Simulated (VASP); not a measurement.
Given:

```yaml
crystal:
  lattice:
    - [0.00000, 2.14468, 2.14468]
    - [2.12345, 0.02123, 2.12345]
    - [2.12345, 2.12345, 0.02123]
  atoms:
    - { symbol: Mg, position: [0.00000, 0.00000, 0.00000] }
    - { symbol: O, position: [0.50000, 0.50000, 0.50000] }
```

Level of theory: PBE GGA, VASP's PBE PAW potentials (set 64) (plane waves; VASP). Run with 600 eV cut-off, 10×10×10 Γ-centred mesh, Gaussian smearing of 0.050 eV, potentials Mg O.

Problem. Predict the energy per atom (σ→0), band gap (on the k-mesh) with the smallest direct gap where there is one.

Solution. 
```
Quantity                                      Value
-----------------------------------  --------------
band gap (on the k-mesh)                    4.41 eV
smallest direct gap (on the k-mesh)         4.41 eV
energy per atom (σ→0)                -5.956 eV/atom
```

Only differences to runs with the same potentials and settings are physical.

The compound is MgO in the rock salt structure. This cell was strained or had an atom moved on purpose.
